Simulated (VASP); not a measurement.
Computed with LDA (Ceperley-Alder, Perdew-Zunger), VASP's LDA PAW potentials (set 64) (plane waves; VASP).

VASP input:

File POSCAR:
```
MoSe2
1
    1.6258161959    -2.8159966619     0.0000000000
    1.6258161959     2.8159966619     0.0000000000
    0.0000000000     0.0000000000    12.7116914992
Mo Se
2 4
Direct
  0.3333330000   0.6666670000   0.2500000000
  0.6666670000   0.3333330000   0.7500000000
  0.3333330000   0.6666670000   0.8806920777
  0.6666670000   0.3333330000   0.3806920777
  0.6666670000   0.3333330000   0.1193079223
  0.3333330000   0.6666670000   0.6193079223
```

### KPOINTS
```
Automatic
0
Gamma
 8 8 2
```

**INCAR**
```
! general
SYSTEM  = MoSe2
PREC    = Accurate
ENCUT   = 500   ! plane-wave cut-off (eV)
LREAL   = F
LASPH   = T

! electronic loop
EDIFF   = 1E-6   ! SCF stop (eV)
NELM    = 100   ! most electronic steps
ALGO    = Normal
LMAXMIX = 4

! smearing
ISMEAR  = 0
SIGMA   = 0.05   ! width (eV)

! ions
IBRION  = 2   ! conjugate gradients
NSW     = 40
ISIF    = 3
EDIFFG  = -0.02   ! ionic stop
PSTRESS = 50   ! kbar

! output
LWAVE   = F
LCHARG  = F
```

POTCAR, in this order: Mo_sv Se (LDA.64 set). Program: vasp_std.

What VASP printed:

### OUTCAR
```
 ion  position               nearest neighbor table
   1  0.333  0.667  0.250-   4 2.51   5 2.51   4 2.51   5 2.51   4 2.51   5 2.51
   2  0.667  0.333  0.750-   3 2.51   6 2.51   3 2.51   6 2.51   3 2.51   6 2.51
   3  0.333  0.667  0.881-   2 2.51   2 2.51   2 2.51
   4  0.667  0.333  0.381-   1 2.51   1 2.51   1 2.51
   5  0.667  0.333  0.119-   1 2.51   1 2.51   1 2.51
   6  0.333  0.667  0.619-   2 2.51   2 2.51   2 2.51
  LATTYP: Found a hexagonal cell.
 ALAT       =     3.2516327441
 C/A-ratio  =     3.9093257140
 Subroutine PRICEL returns:
 Original cell was already a primitive cell.
 Subroutine GETGRP returns: Found 24 space group operations
The static configuration has the point symmetry D_3d.
 The point group associated with its full space group is D_6h.
The dynamic configuration has the point symmetry D_3d.
 Subroutine INISYM returns: Found 24 space group operations
 Subroutine IBZKPT returns following result:
 Found     20 irreducible k-points:

 Following reciprocal coordinates:
            Coordinates               Weight
  0.000000  0.000000  0.000000      1.000000
  0.125000  0.000000  0.000000      6.000000
  0.250000  0.000000  0.000000      6.000000
...
```

**OSZICAR**
```
...
DAV:   6    -0.448206711556E+02    0.28325E-02   -0.33621E-02  1406   0.777E-01    0.196E-01
DAV:   7    -0.448205359503E+02    0.13521E-03   -0.54489E-03  1469   0.474E-01    0.529E-02
DAV:   8    -0.448205059248E+02    0.30025E-04   -0.19606E-04  1550   0.771E-02    0.268E-02
DAV:   9    -0.448205035769E+02    0.23479E-05   -0.14274E-05  1394   0.250E-02    0.961E-03
DAV:  10    -0.448205034809E+02    0.95984E-07   -0.50249E-07   963   0.431E-03
   2 F= -.41497332E+02 E0= -.41497332E+02  d E =0.138393E+00
       N       E                     dE             d eps       ncg     rms          rms(c)
DAV:   1    -0.470677454469E+02   -0.22472E+01   -0.42748E+01  1276   0.541E+01    0.137E+01
DAV:   2    -0.459032780903E+02    0.11645E+01   -0.18086E+01  1455   0.267E+01    0.476E+00
DAV:   3    -0.452606308063E+02    0.64265E+00   -0.41155E+00  1354   0.948E+00    0.244E+00
DAV:   4    -0.452166739967E+02    0.43957E-01   -0.34359E-01  1282   0.359E+00    0.560E-01
DAV:   5    -0.452137611551E+02    0.29128E-02   -0.55184E-02  1474   0.125E+00    0.597E-01
DAV:   6    -0.452142016422E+02   -0.44049E-03   -0.81920E-03  1572   0.475E-01    0.143E-01
DAV:   7    -0.452141929446E+02    0.86976E-05   -0.77140E-04  1345   0.202E-01    0.901E-02
DAV:   8    -0.452141946214E+02   -0.16768E-05   -0.99824E-05  1489   0.547E-02    0.312E-02
DAV:   9    -0.452141830163E+02    0.11605E-04   -0.36915E-05  1476   0.307E-02    0.961E-03
DAV:  10    -0.452141819004E+02    0.11159E-05   -0.58711E-06  1470   0.101E-02    0.321E-03
DAV:  11    -0.452141818148E+02    0.85645E-07   -0.50542E-07   781   0.384E-03
   3 F= -.41694854E+02 E0= -.41694854E+02  d E =-.591294E-01
       N       E                     dE             d eps       ncg     rms          rms(c)
DAV:   1    -0.452949145326E+02   -0.80733E-01   -0.38046E+00  1317   0.135E+01    0.267E+00
DAV:   2    -0.452226538432E+02    0.72261E-01   -0.57857E-01  1422   0.508E+00    0.112E+00
DAV:   3    -0.452048952514E+02    0.17759E-01   -0.98466E-02  1486   0.137E+00    0.462E-01
DAV:   4    -0.452024621289E+02    0.24331E-02   -0.18296E-02  1434   0.870E-01    0.527E-01
DAV:   5    -0.452023171275E+02    0.14500E-03   -0.12759E-03  1497   0.194E-01    0.131E-01
DAV:   6    -0.452022366095E+02    0.80518E-04   -0.69638E-04  1386   0.103E-01    0.284E-02
DAV:   7    -0.452022354955E+02    0.11140E-05   -0.76103E-05  1529   0.524E-02    0.913E-03
DAV:   8    -0.452022349065E+02    0.58900E-06   -0.35487E-06  1245   0.984E-03
   4 F= -.41727899E+02 E0= -.41727899E+02  d E =-.330445E-01
       N       E                     dE             d eps       ncg     rms          rms(c)
DAV:   1    -0.452347773215E+02   -0.32542E-01   -0.24728E+00  1324   0.109E+01    0.215E+00
DAV:   2    -0.451883069124E+02    0.46470E-01   -0.38288E-01  1436   0.412E+00    0.911E-01
DAV:   3    -0.451762433319E+02    0.12064E-01   -0.69186E-02  1487   0.115E+00    0.369E-01
DAV:   4    -0.451745953863E+02    0.16479E-02   -0.12482E-02  1441   0.718E-01    0.421E-01
DAV:   5    -0.451745095335E+02    0.85853E-04   -0.84352E-04  1467   0.159E-01    0.107E-01
DAV:   6    -0.451744511003E+02    0.58433E-04   -0.47964E-04  1371   0.853E-02    0.240E-02
DAV:   7    -0.451744505143E+02    0.58595E-06   -0.52301E-05  1519   0.438E-02    0.840E-03
DAV:   8    -0.451744501330E+02    0.38134E-06   -0.23434E-06  1080   0.819E-03
   5 F= -.41736013E+02 E0= -.41736013E+02  d E =-.411591E-01
       N       E                     dE             d eps       ncg     rms          rms(c)
DAV:   1    -0.453225609956E+02   -0.14811E+00   -0.68137E+00  1256   0.172E+01    0.284E+00
DAV:   2    -0.452125205730E+02    0.11004E+00   -0.12964E+00  1419   0.671E+00    0.175E+00
DAV:   3    -0.451714539203E+02    0.41067E-01   -0.20515E-01  1342   0.225E+00    0.529E-01
DAV:   4    -0.451652709265E+02    0.61830E-02   -0.35632E-02  1405   0.110E+00    0.312E-01
DAV:   5    -0.451653102779E+02   -0.39351E-04   -0.12156E-03  1487   0.186E-01    0.171E-01
DAV:   6    -0.451652503602E+02    0.59918E-04   -0.37276E-04  1539   0.879E-02    0.308E-02
DAV:   7    -0.451652479897E+02    0.23706E-05   -0.49824E-05  1408   0.360E-02    0.715E-03
DAV:   8    -0.451652474676E+02    0.52205E-06   -0.54741E-06  1258   0.121E-02
   6 F= -.41762780E+02 E0= -.41762780E+02  d E =-.267667E-01
       N       E                     dE             d eps       ncg     rms          rms(c)
DAV:   1    -0.453375566768E+02   -0.17231E+00   -0.88189E+00  1256   0.196E+01    0.325E+00
DAV:   2    -0.451953267730E+02    0.14223E+00   -0.16540E+00  1433   0.759E+00    0.197E+00
DAV:   3    -0.451433063675E+02    0.52020E-01   -0.26125E-01  1355   0.254E+00    0.601E-01
DAV:   4    -0.451353712184E+02    0.79351E-02   -0.45491E-02  1434   0.126E+00    0.358E-01
DAV:   5    -0.451354017709E+02   -0.30553E-04   -0.15474E-03  1480   0.213E-01    0.196E-01
DAV:   6    -0.451353282810E+02    0.73490E-04   -0.47942E-04  1560   0.100E-01    0.351E-02
DAV:   7    -0.451353253651E+02    0.29159E-05   -0.65314E-05  1394   0.417E-02    0.851E-03
DAV:   8    -0.451353245802E+02    0.78494E-06   -0.76987E-06  1337   0.145E-02
   7 F= -.41773890E+02 E0= -.41773890E+02  d E =-.378769E-01
       N       E                     dE             d eps       ncg     rms          rms(c)
DAV:   1    -0.452519943839E+02   -0.11667E+00   -0.21612E+00  1268   0.119E+01    0.322E+00
DAV:   2    -0.451941503258E+02    0.57844E-01   -0.52336E-01  1427   0.482E+00    0.804E-01
DAV:   3    -0.451764379062E+02    0.17712E-01   -0.15968E-01  1344   0.177E+00    0.560E-01
DAV:   4    -0.451724495846E+02    0.39883E-02   -0.21559E-02  1361   0.931E-01    0.145E-01
DAV:   5    -0.451725399588E+02   -0.90374E-04   -0.25872E-03  1563   0.281E-01    0.192E-01
DAV:   6    -0.451724967868E+02    0.43172E-04   -0.85797E-04  1434   0.141E-01    0.343E-02
DAV:   7    -0.451724907847E+02    0.60020E-05   -0.11327E-04  1473   0.731E-02    0.202E-02
DAV:   8    -0.451724896105E+02    0.11742E-05   -0.75841E-06  1363   0.150E-02    0.360E-03
DAV:   9    -0.451724896132E+02   -0.26830E-08   -0.57681E-07   767   0.429E-03
   8 F= -.41768981E+02 E0= -.41768981E+02  d E =0.490917E-02
       N       E                     dE             d eps       ncg     rms          rms(c)
DAV:   1    -0.451883201089E+02   -0.15830E-01   -0.10987E+00  1268   0.843E+00    0.242E+00
DAV:   2    -0.451580586922E+02    0.30261E-01   -0.24055E-01  1419   0.332E+00    0.555E-01
DAV:   3    -0.451501304481E+02    0.79282E-02   -0.72701E-02  1329   0.118E+00    0.373E-01
DAV:   4    -0.451481946058E+02    0.19358E-02   -0.10572E-02  1361   0.652E-01    0.127E-01
DAV:   5    -0.451482354482E+02   -0.40842E-04   -0.12900E-03  1571   0.205E-01    0.156E-01
DAV:   6    -0.451482001180E+02    0.35330E-04   -0.48214E-04  1434   0.103E-01    0.237E-02
DAV:   7    -0.451481990782E+02    0.10398E-05   -0.62075E-05  1496   0.519E-02    0.126E-02
DAV:   8    -0.451481980623E+02    0.10159E-05   -0.52933E-06  1339   0.121E-02    0.340E-03
DAV:   9    -0.451481980683E+02   -0.60336E-08   -0.34494E-07   732   0.325E-03
   9 F= -.41774817E+02 E0= -.41774817E+02  d E =-.926971E-03
       N       E                     dE             d eps       ncg     rms          rms(c)
DAV:   1    -0.451531868610E+02   -0.49888E-02   -0.61560E-02  1262   0.180E+00    0.249E-01
DAV:   2    -0.451519510962E+02    0.12358E-02   -0.32849E-03  1345   0.362E-01    0.973E-02
DAV:   3    -0.451516992224E+02    0.25187E-03   -0.74394E-04  1447   0.168E-01    0.733E-02
DAV:   4    -0.451516934432E+02    0.57792E-05   -0.81712E-05  1489   0.506E-02    0.221E-02
DAV:   5    -0.451516819067E+02    0.11537E-04   -0.80032E-05  1476   0.547E-02    0.163E-02
DAV:   6    -0.451516804994E+02    0.14073E-05   -0.87531E-06  1345   0.147E-02    0.479E-03
DAV:   7    -0.451516805090E+02   -0.96197E-08   -0.59134E-07   662   0.457E-03
  10 F= -.41775005E+02 E0= -.41775005E+02  d E =-.187923E-03
```

File OUTCAR:
```
------------------------ aborting loop because EDIFF is reached ----------------------------------------
  FORCE on cell =-STRESS in cart. coord.  units (eV):
  Direction    XX          YY          ZZ          XY          YZ          ZX
  --------------------------------------------------------------------------------------
  Total        3.3557521      3.3557535      3.4824142      0.0000000      0.0000000      0.0000000
  in kB       49.6901817     49.6902023     51.5657261      0.0000000      0.0000000      0.0000000
  external PRESSURE =       0.3153700 kB  Pullay stress =      50.0000000 kB
  volume of cell :      108.20
      direct lattice vectors                 reciprocal lattice vectors
     1.603088624 -2.776631520 -0.000000000     0.311897915 -0.180074308 -0.000000000
     1.603088624  2.776631520  0.000000000     0.311897915  0.180074308  0.000000000
     0.000000000 -0.000000000 12.154136078     0.000000000 -0.000000000  0.082276518
  FREE ENERGIE OF THE ION-ELECTRON SYSTEM (eV)
  ---------------------------------------------------
  free  energy   TOTEN  =       -45.1516805090 eV

  energy  without entropy=      -45.1516805090  energy(sigma->0) =      -45.15168051
  enthalpy is  TOTEN    =       -41.7750052672 eV   P V=        3.3766752418

 reached required accuracy - stopping structural energy minimisation
```
(Selected blocks of OUTCAR.)

CONTCAR:
```
MoSe2
   1.00000000000000
     1.6030886236732360   -2.7766315196714220   -0.0000000000000000
     1.6030886236732360    2.7766315196714220    0.0000000000000000
     0.0000000000000000   -0.0000000000000000   12.1541360782052390
  Mo              Se
     2     4
Direct
     0.3333330000000032    0.6666669999999968    0.2500000000000000
     0.6666669999999968    0.3333330000000032    0.7500000000000000
     0.3333330000000032    0.6666669999999968    0.8870477761504370
     0.6666669999999968    0.3333330000000032    0.3870477761504371
     0.6666669999999968    0.3333330000000032    0.1129522238495629
     0.3333330000000032    0.6666669999999968    0.6129522238495630
```

Energy and stress use the plane-wave basis of the starting cell.

The compound is MoSe2 in the 2H layered structure. This run relaxes it under an external pressure of 5 GPa. Symmetry was kept, so distortions that lower it aren't found.
